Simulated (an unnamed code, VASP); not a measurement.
# AlN: VASP beside the unnamed code, part 2 of 2

Wanted: the spread between two codes on one cell, functional and k mesh. The cell is taken from a series of runs on this material, whose earlier steps may have relaxed, scaled, displaced or heated it; both programs get it as it stands.

VASP 6.6.1 and the unnamed code.

So far: The starting structure; the unnamed code: G0W0 gap, PBE.

**3. VASP: G0W0 gap, PBE**

Level of this step: G0W0 on PBE; plane waves and PAW (Al_GW, N_GW) (VASP).

The same cell, functional and mesh now go to VASP, with its own data sets.

Lines of VASP's logs that name or quote its potential files are left out.

The run reads the wave functions of an earlier VASP run, which isn't shown here.

INCAR reads:

```
SYSTEM = AlN
PREC = Accurate
ENCUT = 450
ISMEAR = 0
SIGMA = 0.01
LREAL = .FALSE.
GGA = PE
NBANDS = 385
ALGO = EVGW0
NELMGW = 1
ENCUTGW = 75
NOMEGA = 64
PRECFOCK = Fast
NBANDSGW = 16
LWAVE = .FALSE.
LCHARG = .FALSE.
```

POSCAR reads:

```
AlN
1.0
    3.1192292217      0.0000000000      0.0000000000
   -1.5596146108      2.7013317462      0.0000000000
    0.0000000000      0.0000000000     30.4000000000
Al N
2 2
Direct
    0.3333333333      0.6666666667      0.4410943221
    0.3333333333      0.6666666667      0.5589056779
    0.6666666667      0.3333333333      0.4407651206
    0.0000000000      0.0000000000      0.5592348794
```

KPOINTS reads:

```
Automatic mesh
0
Gamma
6 6 1
0 0 0
```

Potentials, in the order of the species: Al_GW and N_GW (PBE family, release 64).

Started as:

```console
export OMP_NUM_THREADS=4
mpirun -np 1 vasp_std
```

Numbers of over 12 decimals in the logs are rounded to 6 here.

The log of the run:

```text
[banner, memory and clock lines left out]
running    1 mpi-ranks, on    1 nodes
 distrk:  each k-point on    1 cores,    1 groups
 distr:  one band on    1 cores,    1 groups
 Offloading initialized ...    1 GPUs detected
 POSCAR found type information on POSCAR AlN
 POSCAR found :  2 types and       4 ions
|                                                                             |
|           W    W    AA    RRRRR   N    N  II  N    N   GGGG   !!!           |
|           W    W   A  A   R    R  NN   N  II  NN   N  G    G  !!!           |
|           W    W  A    A  R    R  N N  N  II  N N  N  G       !!!           |
|           W WW W  AAAAAA  RRRRR   N  N N  II  N  N N  G  GGG   !            |
|           WW  WW  A    A  R   R   N   NN  II  N   NN  G    G                |
|           W    W  A    A  R    R  N    N  II  N    N   GGGG   !!!           |
|                                                                             |
|     The default for ENCUTGWSOFT is different in this version of VASP.       |
|     please manually set ENCUTGWSOFT =75 in the INCAR file.                  |
|                                                                             |

 LDA part: xc-table for (Slater+PW92), standard interpolation
 found WAVECAR, reading the header
 POSCAR, INCAR and KPOINTS ok, starting setup
 FFT: planning ... GRIDC
 FFT: planning ... GRID_SOFT
 FFT: planning ... GRID
 reading WAVECAR
 the WAVECAR file was read successfully
 initial charge from wavefunction

 The Fermi energy was updated, please check that it is located mid-gap
 values below the HOMO (VB) or above the LUMO (CB) will cause erroneous energies
 E-fermi :  -2.4182

 calculate exact exchange contribution
 the WAVEDER file was read successfully
energies w=
    0.000    0.000    0.355    0.000    0.710    0.000    1.063    0.000
    1.414    0.000    1.762    0.000    2.106    0.000    2.446    0.000
    2.783    0.000    3.115    0.000    3.442    0.000    3.765    0.000
    4.083    0.000    4.398    0.000    4.708    0.000    5.015    0.000
    5.318    0.000    5.619    0.000    5.917    0.000    6.214    0.000
    6.509    0.000    6.803    0.000    7.098    0.000    7.393    0.000
    7.690    0.000    7.989    0.000    8.290    0.000    8.596    0.000
    8.905    0.000    9.221    0.000    9.543    0.000    9.873    0.000
   10.211    0.000   10.561    0.000   10.922    0.000   11.296    0.000
   11.686    0.000   12.094    0.000   12.521    0.000   12.971    0.000
   13.447    0.000   13.953    0.000   14.493    0.000   15.072    0.000
   15.696    0.000   16.372    0.000   17.108    0.000   17.916    0.000
   18.807    0.000   19.798    0.000   20.908    0.000   22.161    0.000
   23.590    0.000   25.236    0.000   27.156    0.000   29.423    0.000
   32.144    0.000   35.470    0.000   39.627    0.000   44.967    0.000
   52.074    0.000   61.984    0.000   76.736    0.000  100.973    0.000
 responsefunction array rank=     398
 LDA part: xc-table for (Slater+PW92), standard interpolation

 allocating  64 responsefunctions rank=   398
 shmem allocating  64 responsefunctions rank=   398
 response function shared by NCSHMEM nodes    1
 Doing            64  frequencies on each core in blocks of            64
NQ=   1    0.0000    0.0000    0.0000,
|.........|.........|.........|.........|.........|.........|.........|.........
 performed        303000 updates of chi_q(r,r)
 total number of BLAS operations        326.91 Gflops
NQ=   2    0.1667    0.0000    0.0000,
|.........|.........|.........|.........|.........|.........|.........|.........
 performed        852000 updates of chi_q(r,r)
 total number of BLAS operations        909.67 Gflops
NQ=   3    0.3333    0.0000    0.0000,
|.........|.........|.........|.........|.........|.........|.........|.........
 performed       1401000 updates of chi_q(r,r)
 total number of BLAS operations       1565.00 Gflops
NQ=   4    0.5000    0.0000    0.0000,
|.........|.........|.........|.........|.........|.........|.........|.........
 performed       1839000 updates of chi_q(r,r)
 total number of BLAS operations       2121.21 Gflops
NQ=   5    0.1667    0.1667    0.0000,
|.........|.........|.........|.........|.........|.........|.........|.........
 performed       2425000 updates of chi_q(r,r)
 total number of BLAS operations       2784.83 Gflops
NQ=   6    0.3333    0.1667    0.0000,
|.........|.........|.........|.........|.........|.........|.........|.........
 performed       3085000 updates of chi_q(r,r)
 total number of BLAS operations       3516.24 Gflops
NQ=   7    0.3333    0.3333    0.0000,
|.........|.........|.........|.........|.........|.........|.........|.........
 performed       3449000 updates of chi_q(r,r)
 total number of BLAS operations       3933.45 Gflops
 resolving degeneracies of screened two electron integrals

 calculate QP shifts <psi_nk| G(iteration)W_0 |psi_nk>: iteration 1
 entering main loop
```

Hardware: 1 × NVIDIA H100 80GB HBM3 (shared with other runs) with 1 MPI rank × 4 threads of AMD EPYC 7R13 (Zen 3), shared host.

Parts of OUTCAR (step 3):

```text
ion  position               nearest neighbor table
   1  0.333  0.667  0.441-   3 1.80   3 1.80   3 1.80
   2  0.333  0.667  0.559-   4 1.80   4 1.80   4 1.80
   3  0.667  0.333  0.441-   1 1.80   1 1.80   1 1.80
   4  0.000  0.000  0.559-   2 1.80   2 1.80   2 1.80

  LATTYP: Found a hexagonal cell.
 ALAT       =     3.1192292217
 C/A-ratio  =     9.7459974370

 Subroutine GETGRP returns: Found 12 space group operations
 (whereof  6 operations were pure point group operations)

The static configuration has the point symmetry C_3v.
 The point group associated with its full space group is D_3d.

 Found      7 irreducible k-points:

   k-points           NKPTS =      7   k-points in BZ     NKDIM =     36   number of bands    NBANDS=    385

   dimension x,y,z NGX =    24 NGY =   24 NGZ =  210
   dimension x,y,z NGXF=    48 NGYF=   48 NGZF=  420

   ENCUT  =  450.0 eV  33.07 Ry    5.75 a.u.   5.40  5.40 52.58*2*pi/ulx,y,z

   NELECT =      16.0000    total number of electrons

  energy-cutoff  :      450.00
  volume of cell :      256.15
      direct lattice vectors                 reciprocal lattice vectors
     3.119229222  0.000000000  0.000000000     0.320592021  0.185093890 -0.000000000
    -1.559614611  2.701331746  0.000000000     0.000000000  0.370187779  0.000000000
     0.000000000  0.000000000 30.400000000     0.000000000 -0.000000000  0.032894737

 k-points in reciprocal lattice and weights: Automatic mesh
   0.00000000  0.00000000  0.00000000       0.028
   0.16666667  0.00000000  0.00000000       0.167
   0.33333333  0.00000000  0.00000000       0.167
   0.50000000  0.00000000  0.00000000       0.083
   0.16666667  0.16666667  0.00000000       0.167
   0.33333333  0.16666667  0.00000000       0.333
   0.33333333  0.33333333  0.00000000       0.056

 E-fermi :  -2.4182

 QP shifts <psi_nk| G(iteration)W_0 |psi_nk>: iteration 1
 for sc-GW calculations column KS-energies equals QP-energies in previous step
 and V_xc(KS)=  KS-energies - (<T + V_ion + V_H > + <T+V_H+V_ion>^1  + <V_x>^1)
 k-point   1 :       0.0000    0.0000    0.0000
  band No.  KS-energies  QP-energies   sigma(KS)   V_xc(KS)     V^pw_x(r,r')   Z            occupation Imag(sigma)
    ...
      5      -4.3861      -5.4388     -18.0545     -16.6833     -21.0043       0.7677       2.0000       0.0415
      6      -4.3861      -5.4388     -18.0545     -16.6833     -21.0043       0.7677       2.0000       0.0415
      7      -4.3744      -5.4211     -18.0615     -16.6993     -21.0002       0.7683       2.0000       0.0415
      8      -4.3744      -5.4211     -18.0615     -16.6993     -21.0002       0.7683       2.0000       0.0415
      9      -1.1451      -0.2143      -7.0766      -8.1899      -4.6934       0.8361       0.0000      -0.0330
     10       0.3449       1.2875      -6.0385      -7.1552      -3.9598       0.8441       0.0000      -0.0334
     11       1.4801       1.7081      -2.4641      -2.7151      -1.3817       0.9086       0.0000      -0.0202
     12       1.8021       1.7355      -1.2773      -1.2066      -0.6114       0.9417       0.0000      -0.0128
    ...

 k-point   2 :       0.1667    0.0000    0.0000
  band No.  KS-energies  QP-energies   sigma(KS)   V_xc(KS)     V^pw_x(r,r')   Z            occupation Imag(sigma)
    ...
      5      -5.6142      -6.8529     -16.7016     -15.0611     -19.6408       0.7551       2.0000       0.0532
      6      -4.9894      -6.3371     -15.0123     -13.2226     -17.4843       0.7530       2.0000       0.0465
      7      -4.6020      -5.6999     -17.8731     -16.4383     -20.8402       0.7652       2.0000       0.0436
      8      -4.5673      -5.6571     -17.9185     -16.4969     -20.8817       0.7666       2.0000       0.0435
      9      -0.2223       0.7659      -7.3525      -8.5456      -5.0047       0.8283       0.0000      -0.0352
     10       0.9832       1.8849      -5.5978      -6.6649      -3.6244       0.8450       0.0000      -0.0354
     11       1.9270       2.5200      -4.2552      -4.9376      -2.7114       0.8690       0.0000      -0.0310
     12       2.3263       2.1956      -1.1190      -0.9810      -0.5139       0.9464       0.0000      -0.0121
    ...

 k-point   3 :       0.3333    0.0000    0.0000
  band No.  KS-energies  QP-energies   sigma(KS)   V_xc(KS)     V^pw_x(r,r')   Z            occupation Imag(sigma)
    ...
      5      -5.0444      -6.4381     -14.4434     -12.5892     -16.8115       0.7517       2.0000       0.0471
      6      -4.9811      -6.1526     -17.6046     -16.0643     -20.6204       0.7606       2.0000       0.0459
      7      -4.9253      -6.0844     -17.6780     -16.1557     -20.6914       0.7614       2.0000       0.0456
      8      -4.2400      -5.4827     -15.6436     -14.0077     -18.0145       0.7597       2.0000       0.0384
      9       1.0340       2.1747      -8.1474      -9.5631      -5.2677       0.8057       0.0000      -0.0464
     10       1.8069       2.8307      -6.0516      -7.2896      -3.5102       0.8269       0.0000      -0.0445
     11       2.1562       3.2282      -6.3635      -7.6726      -3.9007       0.8189       0.0000      -0.0479
     12       3.8855       4.6613      -4.6416      -5.5407      -2.3870       0.8628       0.0000      -0.0401
    ...

 k-point   4 :       0.5000    0.0000    0.0000
  band No.  KS-energies  QP-energies   sigma(KS)   V_xc(KS)     V^pw_x(r,r')   Z            occupation Imag(sigma)
    ...
      5      -5.1528      -6.3561     -17.4967     -15.9129     -20.5373       0.7598       2.0000       0.0473
      6      -5.0897      -6.2792     -17.5787     -16.0144     -20.6170       0.7604       2.0000       0.0470
      7      -4.1066      -5.3340     -15.8946     -14.2765     -18.2969       0.7586       2.0000       0.0380
      8      -3.8925      -5.0719     -16.0416     -14.4920     -18.3899       0.7611       2.0000       0.0354
      9       0.6304       1.6190      -6.7824      -7.9903      -3.8140       0.8185       0.0000      -0.0447
     10       1.9185       2.9918      -6.2378      -7.5422      -3.2504       0.8228       0.0000      -0.0466
     11       2.5798       3.8068      -6.8486      -8.3616      -3.6883       0.8109       0.0000      -0.0534
     12       3.3224       4.5465      -6.8838      -8.3796      -3.7436       0.8183       0.0000      -0.0542
    ...

[... 3 further parts left out ...]
```

**4. Differences**

Known differences besides the potentials themselves: fixed occupations in the unnamed code, narrow Gaussian smearing in VASP; the unnamed code cuts the interaction across the vacuum, VASP repeats the sheet without a dipole correction; the cutoff is 420 eV in the unnamed code and 450 eV in VASP; VASP leaves aspherical gradient terms in its spheres out (LASPH is not set), the unnamed code keeps them; the unnamed code integrates over frequency by contour deformation, VASP on a grid of NOMEGA points; the unnamed code's G0W0 levels solve the quasiparticle equation, VASP's are linearised. Total energies have different zeros and are not compared.

Both answers:

```tsv
quantity	unnamed code	VASP	difference
G0W0 gap on the mesh (eV)	4.37	4.61	-0.24
Kohn-Sham gap under it (eV)	2.54	2.55	-0.01
```

Where the cell holds vacuum, a pressure given here is an average over it and none of the material.

**5. Results**

```
difference in G0W0 gap on the mesh (G0W0 gap, PBE) : -0.24 eV
```

What this shows: The difference in G0W0 gap on the mesh is -0.24 eV (G0W0 gap, PBE). What causes the difference of the G0W0 gap, PBE pair stays open here. How closely two codes agree says nothing of how well the functional describes the real material.

[Lines on the potential files, build, host, timing and source positions are cut from VASP's logs without a mark.]

[Logs are printed without paths, hosts, clocks, repeated set-up lines and the standing remarks that a program may print on its own settings, such as how far it seeks lower states.]

[Hosts, paths, dates, database ids (printed as entryN), source tags and the programs' standing remarks are cut or masked in the printed files.]

[VASP runs that did not converge can be left out without a line of their own.]
